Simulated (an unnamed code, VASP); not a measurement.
# Cross-check of Si between VASP and the unnamed code

Wanted: the spread between two codes on one cell, functional and k mesh. The structure shown is the end of the unnamed-code relaxation below.

Program: the unnamed code. Level of theory: plane waves, with VASP 6.6.1 beside it; PBE. Results are calculated unless marked as measured.

## (1) Set-up

Symmetry: Fd-3m, No. 227, cubic system. The conventional cell has a = 5.468 Å, b = 5.468 Å, c = 5.468 Å, α = 90.00°, β = 90.00°, γ = 90.00°. Nearest to Si lie 4 Si at 2.37 Å. That group holds within 0.01 Å; judged at 0.001 Å it is I4_1/amd (No. 141).

As a file:

```cif
data_structure
_symmetry_space_group_name_H-M 'Fd-3m:1'
_symmetry_Int_Tables_number 227
_cell_length_a 5.4685
_cell_length_b 5.4685
_cell_length_c 5.4685
_cell_angle_alpha 90.000
_cell_angle_beta 90.000
_cell_angle_gamma 90.000
_cell_volume 163.53
loop_
_atom_site_label
_atom_site_type_symbol
_atom_site_symmetry_multiplicity
_atom_site_Wyckoff_symbol
_atom_site_fract_x
_atom_site_fract_y
_atom_site_fract_z
_atom_site_occupancy
Si1 Si 8 b 0.75000 0.25000 0.25000 1
```

## (2) the unnamed code: relaxation, PBE

The unnamed code runs on its default PAW (the set named soft_2) files.

This run makes the geometry at which the two programs are then compared.

The input, input.yaml:

```yaml
crystal:
  lattice:
    - [3.8678740931, 0.0, 0.0]
    - [0.0, 3.8678740931, 0.0]
    - [0.0, 0.0, 5.47]
  atoms:
    - { symbol: Si, position: [0.0, 0.0, 0.0] }
    - { symbol: Si, position: [0.5, 0.0, 0.25] }
    - { symbol: Si, position: [0.5, 0.5, 0.5] }
    - { symbol: Si, position: [0.0, 0.5, 0.75] }
kpoints:
  mp_grid: { grid: [6, 6, 4] }
scf:
  occupations: { method: fixed }
  max_iter: 120
hamiltonian:
  xc: pbe
output: {}
relax:
  f_tol: 0.01
  max_steps: 40
  cell: { fix: [a, b, angles] }
```

On the command line:

```console
$ dft run input.yaml --threads 8 --pin off --max-ram 20480MiB --backend cpu --events-out ev --progress --plain --runs-dir out
```

Numbers of over 12 decimals in the logs are rounded to 6 here.

Output:

```text
Engine: dft, x86_64-unknown-linux-gnu
Pseudopotentials: kind: paw
Pseudopotential: Si, paw, valence charge 4, recommended cutoff 420 eV (normal), Si.paw
Functional definition: PBE
  parameter kappa = 0.804
  parameter beta = 0.066725
  exchange = pbe_x(kappa = kappa, mu = beta*pi^2/3)
  correlation = pbe_c(beta = beta)
Crystal: 4 atoms, lattice volume = 81.834 Å³
Basis set: ecut = 420 eV, 1611 PW (Γ), exchange–correlation on 54×54×80 points (8 copies of the dense FFT grid, shifted against one another)
Bands: 12, of which v1, the nominal top of the filled ones, is band 8 counted from 1 (7 counted from 0)
Symmetry: 32 space group operations
Space group: Fd-3m (ITA 227), of the structure as read, at distance tolerance 4.3e-5 Å
k-points: 30 of 144
Non-local potential: Si, projectors of the file, l = 0: 2, l = 1: 2, l = 2: 2
PAW form: soft (Blöchl's): semilocal exchange-correlation on the pseudo side does not see the compensation charge
PAW one-centre angular grid: Si, 110 points (default); XC on 64 Gauss nodes
Initial density: superposition of atomic densities (neutral atoms: chi_scale 0, normalization atom), corrected by the library's trained network
Initial wavefunctions: pseudopotential atomic-orbital guess
Functional: x = pbe(κ = 0.804, μ = 0.219515), c = pbe(β = 0.066725)
SCF iter   1: F=—  HF=-2543.223404 eV  |F-HF|=—  |Δ(HF+E_count)|=         —  Δρ=1.17e-3  dr2=6.72e-4  ethr=1.77e-3  ⟨swp⟩=4.4  Hψ=2105  notcnv=0  defer=49
preconditioner: auto → none  [insulator: Δε(μ)=0.647 eV  Ē_g=7.851 eV  n_scr=14 (ndim 8)  ℏωp=16.4 eV  f_vac=0.000  ε∞_Penn≈5.4]
SCF iter   2: F=—  HF=-2543.224016 eV  |F-HF|=—  |Δ(HF+E_count)|=   6.12e-4  Δρ=5.24e-4  dr2=1.27e-4  ethr=4.20e-6  ⟨swp⟩=2.3  Hψ=873  notcnv=0  defer=53
SCF iter   3: F=—  HF=-2543.224107 eV  |F-HF|=—  |Δ(HF+E_count)|=   9.07e-5  Δρ=6.39e-5  dr2=2.19e-6  ethr=7.93e-7  ⟨swp⟩=2.2  Hψ=611  notcnv=0  defer=45
SCF iter   4: F=—  HF=-2543.224120 eV  |F-HF|=—  |Δ(HF+E_count)|=   1.37e-5  Δρ=1.06e-5  dr2=5.59e-8  ethr=1.37e-8  ⟨swp⟩=2.0  Hψ=600  notcnv=0  defer=24
iter 5 did not close the SCF: its close was put off for the readings that it lacked (scf_convergence_deferred on its scf_iter line)
SCF iter   5: F=-2543.224120 eV  HF=-2543.224120 eV  |F-HF|=4.69e-10  |Δ(HF+E_count)|=   5.06e-8  Δρ=7.37e-7  dr2=2.63e-10  ethr=3.49e-10  ⟨swp⟩=2.2  Hψ=599  notcnv=0  defer=24
SCF iter   6: F=-2543.224120 eV  HF=-2543.224120 eV  |F-HF|=1.82e-12  |Δ(HF+E_count)|=  5.02e-10  Δρ=1.09e-7  dr2=6.44e-12  ethr=1.64e-12  ⟨swp⟩=1.0  Hψ=1080  notcnv=0
SCF 1 converged in 6 iterations: F = -2543.224120 eV  dr2 = 6.44e-12
  greatest PAW one-centre occupation: 0.632 electrons in one spin orbital (limit 2), on the Si atom at site 3 (counted from 0), in its partial waves of l = 0
relax step   1: F+E_penalty+E_count = -2543.22412042 eV  Δ(F+E_penalty+E_count) = +0.000e0 eV  max|allowed force component| = 1.388e-17 eV/Å  Δτ_max = 0.0000 Å  P = +0.035 GPa  Ω = 81.834 Å³  fix = [a, b, alpha, beta, gamma]  reactions: a +0.119, b +0.119 GPa  (6 SCF iters, dr2 threshold 1.00e-7 eV, accepted)
[...]
relax step   2: F+E_penalty+E_count = -2543.22415915 eV  Δ(F+E_penalty+E_count) = -3.873e-5 eV  max|allowed force component| = 3.643e-17 eV/Å  Δτ_max = 0.0000 Å  P = +0.111 GPa  Ω = 81.764 Å³  energy of the carried Pulay correction = +9.447e-6 eV  fix = [a, b, alpha, beta, gamma]  reactions: a +0.168, b +0.168 GPa  (3 SCF iters, dr2 threshold 4.41e-8 eV, accepted)
[...]
relax step   3: F+E_penalty+E_count = -2543.22415245 eV  Δ(F+E_penalty+E_count) = +6.707e-6 eV  max|allowed force component| = 6.245e-17 eV/Å  Δτ_max = 0.0000 Å  P = +0.111 GPa  Ω = 81.764 Å³  fix = [a, b, alpha, beta, gamma]  reactions: a +0.168, b +0.168 GPa  stress off target by 2.84e-3 GPa on what of the cell is left free  SCF on the basis re-selected at this cell (its energy is not comparable with the rows above)  (4 SCF iters)
basis re-selected at this cell: Δ(F+E_penalty+E_count) = +6.707e-6 eV, ΔP = -0.000 GPa vs the last step (what re-selecting the basis moved, of the pressure what is left beyond the Pulay correction that the steps carried, after the strain that the cell walked since its last selection, with what the two solves' SCF thresholds leave and, on support functions, any second-order correction that the steps lacked; it is no m [...]
SCF converged after 4 iterations
Free energy (F): -2543.224152 eV
Harris-Foulkes:  -2543.224152 eV  (|F-HF|=6.82e-12)
Internal energy: -2543.224152 eV  (E = F + TS)
E sigma→0 (E₀):  -2543.224152 eV
Fermi energy:    6.019351 eV
--- Per-component energies (eV) ---
  E_band       = 16.194577
  E_kinetic    = 160.402895
  E_local      = -112.240509  (includes V_loc(G=0)·N_el)
  E_nonlocal   = 103.506291
  E_hartree    = 30.370353
  E_xc         = -220.274267
  E_vxc        = -186.348395  (∫ρ·V_xc dr)
  E_paw        = -2051.080759  (= ΣΔE_a)
  E_vpaw       = -9.866428  (= ΣTr[D̂ρ^β])
  E_aug_tail   = 0.000025  (compensation charges beyond the density's cutoff)
  E_ewald      = -453.908181
  E_smearing   = -0.000000  (= −TS)
  E_closure    = 0.000000  (closes the sum)
  Σ components = -2543.224152   (vs F -2543.224152, Δ=0.00e0)
--- Forces (eV/Å), atoms counted from 1 ---
  atom   1  Si    -0.00000000     0.00000000    -0.00000000
  atom   2  Si     0.00000000     0.00000000     0.00000000
  atom   3  Si    -0.00000000     0.00000000    -0.00000000
  atom   4  Si     0.00000000     0.00000000     0.00000000
  max |Σ_I F_I| component: 1.39e-17 eV/Å
--- Stress (GPa, compression-positive) ---
        0.167873       0.000000      -0.000000
        0.000000       0.167873       0.000000
       -0.000000       0.000000      -0.002836
  P = ⅓ Tr σ = 0.1110 GPa (1.110 kbar)
--- Relaxed structure (2 steps of the walk, 2 accepted, 1 SCFs on fresh bases) ---
  F+E_penalty+E_count = -2543.22415245 eV   max|allowed force component| = 6.245e-17 eV/Å   (the final SCF, on the basis selected at the relaxed cell)
  cell:  # Å, volume = 81.7643 Å³
    - [3.8678740931, 0, 0.0]
    - [0, 3.8678740931, 0.0]
    - [0.0, 0.0, 5.465361]
  atoms:
    - { symbol: Si, position: [0, 0, 0] }
    - { symbol: Si, position: [0.500000, 0, 0.25] }
    - { symbol: Si, position: [0.500000, 0.500000, 0.5] }
    - { symbol: Si, position: [0, 0.500000, 0.75] }
```

The job ended after 0.8 s (8 threads of AMD EPYC 7B13 (Zen 3), shared host; peak memory 0.45 GiB).

The column dr2 measures how far the density is from self-consistency, as an energy; F and HF (Harris–Foulkes) agree once it is small.

## (3) VASP: single point, PBE

The same cell, functional and mesh now go to VASP, with its own data sets.

Lines of VASP's logs that name or quote its potential files are left out.

The input, INCAR:

```
SYSTEM = Si
PREC = Accurate
ENCUT = 500
EDIFF = 1E-06
NELM = 120
ISMEAR = 0
SIGMA = 0.01
LREAL = .FALSE.
ALGO = Normal
GGA = PE
NBANDS = 14
LORBIT = 11
LWAVE = .FALSE.
LCHARG = .FALSE.
ISIF = 2
LASPH = .TRUE.
GGA_COMPAT = .FALSE.
EFERMI = MIDGAP
```

The input, POSCAR:

```
Si
1.0
    3.8678740931      0.0000000000      0.0000000000
    0.0000000000      3.8678740931      0.0000000000
    0.0000000000      0.0000000000      5.4653612702
Si
4
Direct
    0.0000000000      0.0000000000      0.0000000000
    0.5000000000      0.0000000000      0.2500000000
    0.5000000000      0.5000000000      0.5000000000
    0.0000000000      0.5000000000      0.7500000000
```

The input, KPOINTS:

```
Automatic mesh
0
Gamma
6 6 4
0 0 0
```

The projector-augmented-wave data sets are Si (PBE family, release 64).

On the command line:

```console
$ mpirun -np 1 vasp_std
```

Output:

```text
[banner, memory and clock lines left out]
running    1 mpi-ranks, on    1 nodes
 distrk:  each k-point on    1 cores,    1 groups
 distr:  one band on    1 cores,    1 groups

 POSCAR found type information on POSCAR Si
 POSCAR found :  1 types and       4 ions
 LDA part: xc-table for (Slater+PW92), standard interpolation
 POSCAR, INCAR and KPOINTS ok, starting setup
 FFT: planning ... GRIDC
 FFT: planning ... GRID_SOFT
 FFT: planning ... GRID
 WAVECAR not read
 entering main loop
       N       E                     dE             d eps       ncg     rms          rms(c)
DAV:   1     0.267547173477E+02    0.26755E+02   -0.58199E+03   840   0.884E+02
DAV:   2    -0.199709821876E+02   -0.46726E+02   -0.42507E+02  1130   0.127E+02
DAV:   3    -0.219951560895E+02   -0.20242E+01   -0.19999E+01  1104   0.250E+01
DAV:   4    -0.220218536034E+02   -0.26698E-01   -0.26677E-01   996   0.374E+00
DAV:   5    -0.220223383315E+02   -0.48473E-03   -0.48469E-03  1068   0.474E-01    0.673E+00
DAV:   6    -0.217885188766E+02    0.23382E+00   -0.10567E-01   978   0.166E+00    0.411E+00
DAV:   7    -0.216804643638E+02    0.10805E+00   -0.22423E-01   954   0.252E+00    0.233E-01
DAV:   8    -0.216827406186E+02   -0.22763E-02   -0.13020E-02   960   0.646E-01    0.961E-02
DAV:   9    -0.216832113847E+02   -0.47077E-03   -0.63213E-04  1062   0.164E-01    0.772E-02
DAV:  10    -0.216833073776E+02   -0.95993E-04   -0.14826E-04   912   0.698E-02    0.191E-02
DAV:  11    -0.216833068250E+02    0.55255E-06   -0.19144E-06   986   0.957E-03
   1 F= -.21683307E+02 E0= -.21683307E+02  d E =0.000000E+00
```

Hardware: 1 MPI rank of Intel Xeon Platinum 8259CL at 2.50GHz (Skylake/Cascade Lake), shared host.

OUTCAR, selected parts (step 3):

```text
ion  position               nearest neighbor table
   1  0.000  0.000  0.000-   2 2.37   4 2.37   4 2.37   2 2.37
   2  0.500  0.000  0.250-   1 2.37   3 2.37   3 2.37   1 2.37
   3  0.500  0.500  0.500-   2 2.37   4 2.37   2 2.37   4 2.37
   4  0.000  0.500  0.750-   1 2.37   3 2.37   1 2.37   3 2.37

  LATTYP: Found a simple tetragonal cell.
 ALAT       =     3.8678740931
 C/A-ratio  =     1.4130142654

 Subroutine GETGRP returns: Found 16 space group operations
 (whereof  8 operations were pure point group operations)

The static configuration has the point symmetry D_2d.
 The point group associated with its full space group is D_4h.

 Found     30 irreducible k-points:

   k-points           NKPTS =     30   k-points in BZ     NKDIM =     30   number of bands    NBANDS=     14

   dimension x,y,z NGX =    28 NGY =   28 NGZ =   40
   dimension x,y,z NGXF=    56 NGYF=   56 NGZF=   80

   ENCUT  =  500.0 eV  36.75 Ry    6.06 a.u.   7.05  7.05  9.96*2*pi/ulx,y,z

   NELECT =      16.0000    total number of electrons

 k-points in reciprocal lattice and weights: Automatic mesh
   0.00000000  0.00000000  0.00000000       0.007
   0.16666667  0.00000000  0.00000000       0.028
   0.33333333  0.00000000  0.00000000       0.028
   0.50000000  0.00000000  0.00000000       0.014
   0.16666667  0.16666667  0.00000000       0.028
   0.33333333  0.16666667  0.00000000       0.056
   0.50000000  0.16666667  0.00000000       0.028
   0.33333333  0.33333333  0.00000000       0.028
   0.50000000  0.33333333  0.00000000       0.028
[...]
0.50000000  0.33333333  0.50000000       0.028
   0.50000000  0.50000000  0.50000000       0.007

 average (electrostatic) potential at core
       1 -83.4773       2 -83.4773       3 -83.4773       4 -83.4773

 E-fermi :   5.9439

 k-point     1 :       0.0000    0.0000    0.0000
  band No.  band energies     occupation
    ...
      4       2.8210      2.00000
      5       2.8210      2.00000
      6       5.6182      2.00000
      7       5.6182      2.00000
      8       5.6238      2.00000
      9       6.3657      0.00000
     10       6.3657      0.00000
     11       8.1738      0.00000
     12       8.1772      0.00000
     13       8.1772      0.00000
    ...

 k-point     2 :       0.1667    0.0000    0.0000
  band No.  band energies     occupation
    ...
      4       1.8607      2.00000
      5       3.0101      2.00000
      6       4.0304      2.00000
      7       4.7817      2.00000
      8       5.5003      2.00000
      9       6.5835      0.00000
     10       8.1620      0.00000
     11       8.4230      0.00000
     12       8.4823      0.00000
     13       8.5704      0.00000
    ...

 k-point     3 :       0.3333    0.0000    0.0000
  band No.  band energies     occupation
    ...
      4       1.3100      2.00000
      5       1.9237      2.00000
      6       3.2650      2.00000
      7       3.5463      2.00000
      8       5.0597      2.00000
      9       7.2017      0.00000
     10       8.5943      0.00000
     11       9.1571      0.00000
     12       9.4354      0.00000
     13      11.2052      0.00000
    ...

  Total        0.0461142      0.0461142     -0.0406645      0.0000000     -0.0000000      0.0000000
  in kB        0.9036119      0.9036119     -0.7968240      0.0000000     -0.0000000      0.0000000
  external PRESSURE =       0.3367999 kB  Pullay stress =       0.0000000 kB

  energy-cutoff  :      500.00
  volume of cell :       81.76
      direct lattice vectors                 reciprocal lattice vectors
     3.867874093  0.000000000  0.000000000     0.258539957  0.000000000  0.000000000
     0.000000000  3.867874093  0.000000000     0.000000000  0.258539957  0.000000000
     0.000000000  0.000000000  5.465361270     0.000000000  0.000000000  0.182970521

 POSITION                                       TOTAL-FORCE (eV/Angst)
 -----------------------------------------------------------------------------------
      0.00000      0.00000      0.00000        -0.000000      0.000000     -0.000000
      1.93394      0.00000      1.36634        -0.000000     -0.000000     -0.000000
      1.93394      1.93394      2.73268         0.000000      0.000000      0.000000
      0.00000      1.93394      4.09902         0.000000     -0.000000     -0.000000
 -----------------------------------------------------------------------------------
    total drift:                               -0.000000      0.000000      0.000000

  FREE ENERGIE OF THE ION-ELECTRON SYSTEM (eV)
  ---------------------------------------------------
  free  energy   TOTEN  =       -21.6833068250 eV

  energy  without entropy=      -21.6833068250  energy(sigma->0) =      -21.68330683

 total charge
# of ion       s       p       d       tot
------------------------------------------
    1        0.750   0.929   0.000   1.679
    2        0.750   0.929   0.000   1.679
    3        0.750   0.929   0.000   1.679
    4        0.750   0.929   0.000   1.679
--------------------------------------------------
tot          3.000   3.716   0.000   6.717

[... 3 further parts left out ...]
```

The run ends at a pressure of 0.03 GPa.

## (4) Side by side

Known differences besides the potentials themselves: fixed occupations in the unnamed code, narrow Gaussian smearing in VASP; the cutoff is 420 eV in the unnamed code and 500 eV in VASP; the unnamed code's pressure holds a Pulay correction, VASP's none. Total energies have different zeros and are not compared.

The two programs side by side:

| quantity | unnamed code | VASP | difference |
| --- | --- | --- | --- |
| pressure (GPa) | 0.11 | 0.03 | +0.08 |
| gap on the k mesh (eV) | 0.638 | 0.640 | -0.003 |

A gap on the mesh is an upper bound, since the band edges may lie between its points.

## (5) What came out

| Property | Result |
| --- | --- |
| difference in gap on the k mesh (single point, PBE) | -0.0025 eV |

The difference in gap on the k mesh is -0.0025 eV (single point, PBE), within the 0.08 eV picked in this series as the mark of a large difference. Such differences can come from data sets, numerical settings and the points named under the comparisons, not from the functional's error against experiment.

[Lines on the potential files, build, host, timing and source positions are cut from VASP's logs without a mark.]

[Logs are printed without paths, hosts, clocks, repeated set-up lines and the standing remarks that a program may print on its own settings, such as how far it seeks lower states.]

[Hosts, paths, dates, database ids (printed as entryN), source tags and the programs' standing remarks are cut or masked in the printed files.]

[VASP runs that did not converge can be left out without a line of their own.]
